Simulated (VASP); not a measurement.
# TiSb (zincblende type) (F-43m) in VASP: notebook

TiSb (zincblende type) is run at these levels: PBE; tasks: single point.

Everything below comes from runs of VASP 6.6.1. Logs are shortened: lines on timing, memory, paths and dates and some standing lists are left out, and cuts for length are marked.

**1. The cell of the first run**

Symmetry: F-43m, No. 216, cubic system. Conventional cell: a = 6.304 Å, b = 6.304 Å, c = 6.304 Å, α = 90.00°, β = 90.00°, γ = 90.00°. Ti (site symmetry -43m) has 4 Sb at 2.73 Å within 3.6 Å. Sb (site symmetry -43m) has 4 Ti at 2.73 Å within 3.6 Å.

**2. Single point, PBE (31.32 Å³/atom)**

INCAR

```
  PREC = Accurate
  ENCUT = 500
  EDIFF = 1E-6
  ISMEAR = -1
  SIGMA = 0.05
  LREAL = False
  LASPH = True
  NELM = 120
  ALGO = Normal
  ISIF = 2
  LWAVE = False
  LCHARG = False
  GGA = PE
  NBANDS = 16
  GGA_COMPAT = False
```

KPOINTS

```
Automatic mesh
0
Gamma
  9 9 9
```

POSCAR

```
TiSb
1.0
    0.0000000000      3.1522354266      3.1522354266
    3.1522354266      0.0000000000      3.1522354266
    3.1522354266      3.1522354266      0.0000000000
Ti Sb
1 1
Direct
    0.0000000000      0.0000000000      0.0000000000
    0.2500000000      0.2500000000      0.2500000000
```

Potentials or basis: VASP PAW PBE potentials, release 64 (Ti_sv, Sb).

Started as:

```console
cat potpaw_PBE.64/Ti_sv/POTCAR potpaw_PBE.64/Sb/POTCAR > POTCAR
mpirun -np 1 vasp_std > vasp.out
```

OUTCAR:

```text
PREC = Accurate
   ENCUT = 500
   EDIFF = 1E-6
   ISMEAR = -1
   LREAL = False
   LASPH = True
   NELM = 120
   ISIF = 2
   GGA = PE

 ion  position               nearest neighbor table
   1  0.000  0.000  0.000-   2 2.73   2 2.73   2 2.73   2 2.73
   2  0.250  0.250  0.250-   1 2.73   1 2.73   1 2.73   1 2.73

  LATTYP: Found a face centered cubic cell.
 ALAT       =     6.3044708532

  Lattice vectors:

 A1 = (   0.0000000000,   3.1522354266,   3.1522354266)
 A2 = (   3.1522354266,   0.0000000000,   3.1522354266)
 A3 = (   3.1522354266,   3.1522354266,   0.0000000000)

Analysis of symmetry for initial positions (statically):
=====================================================================
 Subroutine PRICEL returns:
 Original cell was already a primitive cell.

 Routine SETGRP: Setting up the symmetry group for a
 face centered cubic supercell.

 Subroutine GETGRP returns: Found 24 space group operations
 (whereof 24 operations were pure point group operations)
 out of a pool of 48 trial point group operations.

The static configuration has the point symmetry T_d .

Analysis of symmetry for dynamics (positions and initial velocities):
=====================================================================
 Subroutine PRICEL returns:
 Original cell was already a primitive cell.

 Routine SETGRP: Setting up the symmetry group for a
 face centered cubic supercell.

 Subroutine GETGRP returns: Found 24 space group operations
 (whereof 24 operations were pure point group operations)
 out of a pool of 48 trial point group operations.

The dynamic configuration has the point symmetry T_d .

 Subroutine INISYM returns: Found 24 space group operations
 (whereof 24 operations are pure point group operations),
 and found     1 'primitive' translations

----------------------------------------------------------------------------------------

                                     Primitive cell

  volume of cell :      62.6449

  direct lattice vectors                    reciprocal lattice vectors
     0.000000000  3.152235427  3.152235427    -0.158617594  0.158617594  0.158617594
     3.152235427  0.000000000  3.152235427     0.158617594 -0.158617594  0.158617594
     3.152235427  3.152235427  0.000000000     0.158617594  0.158617594 -0.158617594

  length of vectors
     4.457934092  4.457934092  4.457934092     0.274733732  0.274733732  0.274733732

  position of ions in fractional coordinates (direct lattice)
     0.000000000  0.000000000  0.000000000
     0.250000000  0.250000000  0.250000000

  ion indices of the primitive-cell ions
   primitive index   ion index
                 1           1
                 2           2

----------------------------------------------------------------------------------------

 KPOINTS: Automatic mesh

Automatic generation of k-mesh.
 Grid dimensions read from file:
 generate k-points for:    9    9    9

 Generating k-lattice:

  Cartesian coordinates                     Fractional coordinates (reciprocal lattice)
    -0.017624177  0.017624177  0.017624177     0.111111111  0.000000000  0.000000000
     0.017624177 -0.017624177  0.017624177     0.000000000  0.111111111  0.000000000
     0.017624177  0.017624177 -0.017624177     0.000000000  0.000000000  0.111111111

  Length of vectors
     0.030525970  0.030525970  0.030525970

  Shift w.r.t. Gamma in fractional coordinates (k-lattice)
     0.000000000  0.000000000  0.000000000

 Subroutine IBZKPT returns following result:
 ===========================================

 Found     35 irreducible k-points:

 Following reciprocal coordinates:
            Coordinates               Weight
  0.000000  0.000000  0.000000      1.000000
  0.111111  0.000000  0.000000      8.000000
  0.222222  0.000000  0.000000      8.000000
  0.333333  0.000000  0.000000      8.000000
  0.444444  0.000000  0.000000      8.000000
  0.111111  0.111111  0.000000      6.000000
[... 16 lines left out ...]
 -0.333333  0.333333  0.000000     12.000000
  0.444444  0.444444  0.000000      6.000000
 [... further k-points ...]
   k-points           NKPTS =     35   k-points in BZ     NKDIM =     35   number of bands    NBANDS=     16
   number of dos      NEDOS =    301   number of ions     NIONS =      2
   total plane-waves  NPLWV =  46656
   dimension x,y,z NGX =    36 NGY =   36 NGZ =   36
   dimension x,y,z NGXF=    72 NGYF=   72 NGZF=   72
   ions per type =               1   1
   NGX,Y,Z   is equivalent  to a cutoff of  13.43, 13.43, 13.43 a.u.
   NGXF,Y,Z  is equivalent  to a cutoff of  26.85, 26.85, 26.85 a.u.
 SYSTEM =  unknown system
   PREC   = accura    normal or accurate (medium, high low for compatibility)
   ISTART =      0    job   : 0-new  1-cont  2-samecut
   ICHARG =      2    charge: 1-file 2-atom 10-const
   ISPIN  =      1    spin polarized calculation?
   LNONCOLLINEAR =      F non collinear calculations
   LSORBIT =      F    spin-orbit coupling
   LASPH  =      T    aspherical Exc in radial PAW
   ENCUT  =  500.0 eV  36.75 Ry    6.06 a.u.   8.13  8.13  8.13*2*pi/ulx,y,z
   NELM   =    120;   NELMIN=  2; NELMDL= -5     # of ELM steps
   EDIFF  = 0.1E-05   stopping-criterion for ELM
   LREAL  =      F    real-space projection
   EDIFFG = 0.1E-04   stopping-criterion for IOM
   NSW    =      0    number of steps for IOM
   IBRION =     -1    ionic relax: 0-MD 1-quasi-New 2-CG
   NFREE  =      0    steps in history (QN), initial steepest desc. (CG)
   ISIF   =      2    stress and relaxation
   ISYM   =      2    0-nonsym 1-usesym 2-fastsym
   POTIM  = 0.5000    time-step for ionic-motion
   TEBEG  =    0.0;   TEEND  =   0.0 temperature during run
   PSTRESS=    0.0 pullay stress
   NELECT =      17.0000    total number of electrons
   NUPDOWN=      -1.0000    fix difference up-down
   EMIN   =  10.00;   EMAX   =-10.00  energy-range for DOS
   EFERMI =   0.00;   METHOD = LEGACY
   ISMEAR =    -1;   SIGMA  =   0.05  broadening in eV -4-tet -1-fermi 0-gaus
   EFERMI_NEDOS =   21; number of points for ismear=-14 and -15
   IALGO  =     38    algorithm
   IMIX   =      4    mixing-type and parameters
     AMIX     =   0.40;   BMIX     =  1.00
     AMIX_MAG =   1.60;   BMIX_MAG =  1.00
  volume/ion in A,a.u.               =      31.32       211.37
  Fermi-wavevector in a.u.,A,eV,Ry     =   1.059894  2.002910 15.284453  1.123376
  Thomas-Fermi vector in A             =   2.195256
   LORBIT       =      0    0 simple, 1 ext, 2 COOP (PROOUT), +10 PAW based schemes
   GGA     = PE    functional components
   LHFCALC =     F    Hartree Fock is set to
   AEXX    =    0.0000 exact exchange contribution
   IVDW    =     0    specifies the selected vdW correction
   LEPSILON=     F    determine dielectric tensor
   LRPA    =     F    only Hartree local field effects (RPA)
 non-spin polarized calculation
  energy-cutoff  :      500.00
  volume of cell :       62.64
 maximum number of plane-waves:      1639
 NGX is ok and might be reduce to    36
   NGX = 17   NGY = 17   NGZ = 17

 number of electron      16.9999998 magnetization

 Free energy of the ion-electron system (eV)
  ---------------------------------------------------
  ext. energy  EPLUGINS =         0.00000000
  ---------------------------------------------------
  free energy    TOTEN  =       -11.47144793 eV

  energy without entropy =      -11.44600775  energy(sigma->0) =      -11.45872784

 E-fermi :   4.7829     XC(G=0):  -8.8835

 val. band max:        4.7760742999   @ k =  -0.4444   0.2222   0.0000
 cond. band min:       4.8054293423   @ k =  -0.2222   0.3333   0.1111
 fundamental gap:      0.0293550424
 Fermi energy:         4.7829250110

 k-point     1 :       0.0000    0.0000    0.0000
  band No.  band energies     occupation
      1     -52.9393      2.00000
      2     -29.1946      2.00000
      3     -29.1946      2.00000
      4     -29.1946      2.00000
      5      -5.0620      2.00000
      6       2.8569      2.00000
[... 8 lines left out ...]
     15      10.6504      0.00000
     16      10.6504      0.00000

 k-point     2 :       0.1111    0.0000    0.0000
  band No.  band energies     occupation
      1     -52.9392      2.00000
      2     -29.1957      2.00000
      3     -29.1947      2.00000
      4     -29.1947      2.00000
      5      -4.9753      2.00000
      6       2.6385      2.00000
[... 8 lines left out ...]
     15      10.8748      0.00000
     16      10.9147      0.00000

 k-point     3 :       0.2222    0.0000    0.0000
  band No.  band energies     occupation
      1     -52.9390      2.00000
      2     -29.1988      2.00000
      3     -29.1952      2.00000
      4     -29.1952      2.00000
      5      -4.7395      2.00000
      6       2.1234      2.00000
[... 8 lines left out ...]
     15      11.3288      0.00000
     16      11.3290      0.00000

 k-point     4 :       0.3333    0.0000    0.0000
  band No.  band energies     occupation
      1     -52.9389      2.00000
      2     -29.2023      2.00000
      3     -29.1958      2.00000
      4     -29.1958      2.00000
      5      -4.4349      2.00000
      6       1.5591      2.00000
[... 8 lines left out ...]
     15      11.4509      0.00000
     16      11.4509      0.00000
[... 324 lines left out ...]
 k-point    22 :      -0.4444    0.3333    0.0000
  band No.  band energies     occupation
      1     -52.9386      2.00000
      2     -29.2041      2.00000
      3     -29.1992      2.00000
      4     -29.1977      2.00000
      5      -3.9135      2.00000
      6       1.4701      2.00000
[... 8 lines left out ...]
     15      11.0954      0.00000
     16      13.4908      0.00000

 k-point    23 :      -0.3333    0.3333    0.0000
  band No.  band energies     occupation
      1     -52.9386      2.00000
      2     -29.2036      2.00000
      3     -29.1998      2.00000
      4     -29.1972      2.00000
      5      -3.9453      2.00000
      6       1.8270      2.00000
[... 8 lines left out ...]
     15      12.0320      0.00000
     16      12.9371      0.00000

 k-point    24 :       0.4444    0.4444    0.0000
  band No.  band energies     occupation
      1     -52.9386      2.00000
      2     -29.2047      2.00000
      3     -29.1982      2.00000
      4     -29.1982      2.00000
      5      -3.9113      2.00000
      6       1.1911      2.00000
[... 8 lines left out ...]
     15       9.8841      0.00000
     16      15.5722      0.00000

 [... further k-points ...]

------------------------ aborting loop because EDIFF is reached ----------------------------------------

  FORCE on cell =-STRESS in cart. coord.  units (eV):
  Direction    XX          YY          ZZ          XY          YZ          ZX
  --------------------------------------------------------------------------------------
  -------------------------------------------------------------------------------------
  Total       -0.3795509     -0.3795509     -0.3795509      0.0000000      0.0000000      0.0000000
  in kB       -9.7072166     -9.7072166     -9.7072166      0.0000000      0.0000000      0.0000000
  external PRESSURE =      -9.7072166 kB  Pullay stress =       0.0000000 kB

 VOLUME and BASIS-vectors are now :
 -----------------------------------------------------------------------------
  energy-cutoff  :      500.00
  volume of cell :       62.64
      direct lattice vectors                 reciprocal lattice vectors
     0.000000000  3.152235427  3.152235427    -0.158617594  0.158617594  0.158617594
     3.152235427  0.000000000  3.152235427     0.158617594 -0.158617594  0.158617594
     3.152235427  3.152235427  0.000000000     0.158617594  0.158617594 -0.158617594

 POSITION                                       TOTAL-FORCE (eV/Angst)
 -----------------------------------------------------------------------------------
      0.00000      0.00000      0.00000         0.000000      0.000000      0.000000
      1.57612      1.57612      1.57612        -0.000000     -0.000000     -0.000000
 -----------------------------------------------------------------------------------
    total drift:                                0.000000      0.000000      0.000000

  FREE ENERGIE OF THE ION-ELECTRON SYSTEM (eV)
  ---------------------------------------------------
  free  energy   TOTEN  =       -11.4714479345 eV

  energy  without entropy=      -11.4460077471  energy(sigma->0) =      -11.45872784
```

Wall time 51 s (1 thread of Intel Xeon (Emerald Rapids), shared host); peak memory 0.22 GiB.

What came out:

* Free energy: -11.4714 eV
* Pressure: -1.0 GPa
* Band gap on the k mesh: zero (an odd number of electrons rules out a gap without spin polarisation)

Levels at points of the mesh, in eV from the Fermi level:
| k point | band 5 | band 6 | band 7 | band 8 | band 9 | band 10 | band 11 | band 12 |
| --- | --- | --- | --- | --- | --- | --- | --- | --- |
| (0.00, 0.00, 0.00) | -9.84 | -1.93 | -1.93 | -1.93 | 0.29 | 0.29 | 3.07 | 3.90 |

Caveat: spin-orbit coupling is left out, which moves the levels of the heavy elements; an odd number of electrons without spin polarisation forces a metal; a magnetic or distorted state may lie lower.

**3. Single point, PBE**

This run uses another cell than the first one, of 30.71 Å³/atom.

INCAR

```
PREC = Accurate
ENCUT = 500
EDIFF = 1E-6
ISMEAR = -1
SIGMA = 0.05
LREAL = F
LASPH = T
NELM = 120
ALGO = Normal
ISIF = 2
LWAVE = F
LCHARG = F
GGA = PE
NBANDS = 16
GGA_COMPAT = F
```

KPOINTS is that of step 2.

POSCAR

```
TiSb
1.0
    0.0000000000      3.1314964352      3.1314964352
    3.1314964352      0.0000000000      3.1314964352
    3.1314964352      3.1314964352      0.0000000000
Ti Sb
1 1
Direct
    0.0000000000      0.0000000000      0.0000000000
    0.2500000000      0.2500000000      0.2500000000
```

Potentials or basis: VASP PAW PBE potentials, release 64 (Ti_sv, Sb).

Started as:

```console
cat potpaw_PBE.64/Ti_sv/POTCAR potpaw_PBE.64/Sb/POTCAR > POTCAR
mpirun -np 1 vasp_std > vasp.out
```

OUTCAR:

```text
PREC = Accurate
   ENCUT = 500
   EDIFF = 1E-6
   ISMEAR = -1
   LREAL = F
   LASPH = T
   NELM = 120
   ISIF = 2
   GGA = PE

 ion  position               nearest neighbor table
   1  0.000  0.000  0.000-   2 2.71   2 2.71   2 2.71   2 2.71
   2  0.250  0.250  0.250-   1 2.71   1 2.71   1 2.71   1 2.71

  LATTYP: Found a face centered cubic cell.
 ALAT       =     6.2629928704

  Lattice vectors:

 A1 = (   0.0000000000,   3.1314964352,   3.1314964352)
 A2 = (   3.1314964352,   0.0000000000,   3.1314964352)
 A3 = (   3.1314964352,   3.1314964352,   0.0000000000)

Analysis of symmetry for initial positions (statically):
=====================================================================
 Subroutine PRICEL returns:
 Original cell was already a primitive cell.

 Routine SETGRP: Setting up the symmetry group for a
 face centered cubic supercell.

 Subroutine GETGRP returns: Found 24 space group operations
 (whereof 24 operations were pure point group operations)
 out of a pool of 48 trial point group operations.

The static configuration has the point symmetry T_d .

Analysis of symmetry for dynamics (positions and initial velocities):
=====================================================================
 Subroutine PRICEL returns:
 Original cell was already a primitive cell.

 Routine SETGRP: Setting up the symmetry group for a
 face centered cubic supercell.

 Subroutine GETGRP returns: Found 24 space group operations
 (whereof 24 operations were pure point group operations)
 out of a pool of 48 trial point group operations.

The dynamic configuration has the point symmetry T_d .

 Subroutine INISYM returns: Found 24 space group operations
 (whereof 24 operations are pure point group operations),
 and found     1 'primitive' translations

[... 110 lines left out ...]
   EFERMI_NEDOS =   21; number of points for ismear=-14 and -15
   IALGO  =     38    algorithm
   IMIX   =      4    mixing-type and parameters
     AMIX     =   0.40;   BMIX     =  1.00
     AMIX_MAG =   1.60;   BMIX_MAG =  1.00
  volume/ion in A,a.u.               =      30.71       207.23
  Fermi-wavevector in a.u.,A,eV,Ry     =   1.066914  2.016174 15.487572  1.138304
  Thomas-Fermi vector in A             =   2.202513
   LORBIT       =      0    0 simple, 1 ext, 2 COOP (PROOUT), +10 PAW based schemes
   GGA     = PE    functional components
   LHFCALC =     F    Hartree Fock is set to
   AEXX    =    0.0000 exact exchange contribution
   IVDW    =     0    specifies the selected vdW correction
   LEPSILON=     F    determine dielectric tensor
   LRPA    =     F    only Hartree local field effects (RPA)
 non-spin polarized calculation
  energy-cutoff  :      500.00
  volume of cell :       61.42
 maximum number of plane-waves:      1580
   NGX = 17   NGY = 17   NGZ = 17

 number of electron      17.0000007 magnetization

 Free energy of the ion-electron system (eV)
  ---------------------------------------------------
  ext. energy  EPLUGINS =         0.00000000
  ---------------------------------------------------
  free energy    TOTEN  =       -11.47508311 eV

  energy without entropy =      -11.45080938  energy(sigma->0) =      -11.46294624

 E-fermi :   4.9474     XC(G=0):  -8.9658

 val. band max:        4.9421605719   @ k =  -0.4444   0.2222   0.0000
 cond. band min:       4.9687474248   @ k =  -0.2222   0.3333   0.1111
 fundamental gap:      0.0265868529
 Fermi energy:         4.9474151342

 k-point     1 :       0.0000    0.0000    0.0000
  band No.  band energies     occupation
      1     -52.7433      2.00000
      2     -29.0016      2.00000
      3     -29.0016      2.00000
      4     -29.0016      2.00000
      5      -4.9647      2.00000
      6       2.9957      2.00000
[... 433 lines left out ...]
      3     -29.0058      2.00000
      4     -29.0058      2.00000
      5      -3.7704      2.00000
      6       1.3024      2.00000
[... 8 lines left out ...]
     15      10.1197      0.00000
     16      15.9006      0.00000

 [... further k-points ...]

------------------------ aborting loop because EDIFF is reached ----------------------------------------

  FORCE on cell =-STRESS in cart. coord.  units (eV):
  Direction    XX          YY          ZZ          XY          YZ          ZX
  --------------------------------------------------------------------------------------
  -------------------------------------------------------------------------------------
  Total        0.0111423      0.0111423      0.0111423      0.0000000      0.0000000      0.0000000
  in kB        0.2906701      0.2906701      0.2906701      0.0000000      0.0000000      0.0000000
  external PRESSURE =       0.2906701 kB  Pullay stress =       0.0000000 kB

 VOLUME and BASIS-vectors are now :
 -----------------------------------------------------------------------------
  energy-cutoff  :      500.00
  volume of cell :       61.42
      direct lattice vectors                 reciprocal lattice vectors
     0.000000000  3.131496435  3.131496435    -0.159668073  0.159668073  0.159668073
     3.131496435  0.000000000  3.131496435     0.159668073 -0.159668073  0.159668073
     3.131496435  3.131496435  0.000000000     0.159668073  0.159668073 -0.159668073

 POSITION                                       TOTAL-FORCE (eV/Angst)
 -----------------------------------------------------------------------------------
      0.00000      0.00000      0.00000        -0.000000     -0.000000     -0.000000
      1.56575      1.56575      1.56575         0.000000      0.000000      0.000000
 -----------------------------------------------------------------------------------
    total drift:                                0.000000      0.000000      0.000000

  FREE ENERGIE OF THE ION-ELECTRON SYSTEM (eV)
  ---------------------------------------------------
  free  energy   TOTEN  =       -11.4750831081 eV

  energy  without entropy=      -11.4508093802  energy(sigma->0) =      -11.46294624
```

Run time: 31 s. Hardware: 1 thread of Intel Xeon 8481C, shared host; peak memory 0.19 GiB.

What came out:

```
Free energy            : -11.4751 eV
Pressure               : 0.0 GPa
Band gap on the k mesh : zero (an odd number of electrons rules out a gap without spin polarisation)
```

Levels at points of the mesh, in eV from the Fermi level:
| k point | band 5 | band 6 | band 7 | band 8 | band 9 | band 10 | band 11 | band 12 |
| --- | --- | --- | --- | --- | --- | --- | --- | --- |
| (0.00, 0.00, 0.00) | -9.91 | -1.95 | -1.95 | -1.95 | 0.30 | 0.30 | 3.17 | 4.01 |

Caveat: spin-orbit coupling is left out, which moves the levels of the heavy elements; an odd number of electrons without spin polarisation forces a metal; a magnetic or distorted state may lie lower.

The gap in the log of VASP goes by the Fermi energy; the results here count the filled bands.